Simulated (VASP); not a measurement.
OSZICAR of a VASP run on MnO (rock salt, four-atom cell):

File OSZICAR:
```
       N       E                     dE             d eps       ncg     rms          rms(c)
DAV:   1     0.442375040010E+03    0.44238E+03   -0.22430E+04  2096   0.203E+03
DAV:   2     0.119981247229E+02   -0.43038E+03   -0.42153E+03  2137   0.549E+02
DAV:   3    -0.326865259337E+02   -0.44685E+02   -0.44100E+02  2431   0.166E+02
DAV:   4    -0.343695143476E+02   -0.16830E+01   -0.16224E+01  2651   0.265E+01
DAV:   5    -0.343953392032E+02   -0.25825E-01   -0.25724E-01  2348   0.422E+00    0.202E+01
DAV:   6    -0.348460262917E+02   -0.45069E+00   -0.13061E+02  2668   0.832E+01    0.295E+01
DAV:   7    -0.286733775628E+02    0.61726E+01   -0.77306E+01  2904   0.658E+01    0.698E+00
DAV:   8    -0.285165042673E+02    0.15687E+00   -0.35026E+00  2712   0.147E+01    0.179E+00
DAV:   9    -0.285164110962E+02    0.93171E-04   -0.14735E-01  2153   0.382E+00    0.905E-01
DAV:  10    -0.285089975972E+02    0.74135E-02   -0.27417E-02  2809   0.131E+00    0.289E-01
DAV:  11    -0.285082835644E+02    0.71403E-03   -0.54661E-03  2684   0.589E-01    0.107E-01
DAV:  12    -0.285083046408E+02   -0.21076E-04   -0.74631E-04  2768   0.238E-01    0.106E-01
DAV:  13    -0.285082112739E+02    0.93367E-04   -0.29358E-04  2731   0.148E-01    0.255E-02
DAV:  14    -0.285082031090E+02    0.81649E-05   -0.42974E-05  2662   0.589E-02    0.430E-03
DAV:  15    -0.285082032740E+02   -0.16507E-06   -0.16528E-06  1359   0.108E-02
   1 F= -.28508203E+02 E0= -.28498262E+02  d E =-.198830E-01
```

Task: Which electronic solver shows in the log?

Result: It is blocked Davidson (ALGO = Normal, or the opening steps of other solvers). The INCAR had ALGO = Normal.

Task: How was spin treated?

Result: Without spin polarisation: there is no mag entry.

Task: Can the final energy be trusted as converged?

Result: The run converged. It stopped with EDIFF = 1E-6, NELM = 100 (PBE GGA, plane waves, VASP's PBE PAW potentials (set 64)).

The compound is MnO in the rock salt structure, in the four-atom cell that can hold AFM-II order; the run itself has no magnetic order. The cell was not relaxed at this level. The k-mesh is coarse (spacing up to 0.34 per Å, 2π included), so the numbers may not be converged in it. The run is one of a series of settings (ISPIN = 1, the spin start removed against the base run), some of them coarse on purpose. The run is not spin-polarised, so no magnetic state was tried.
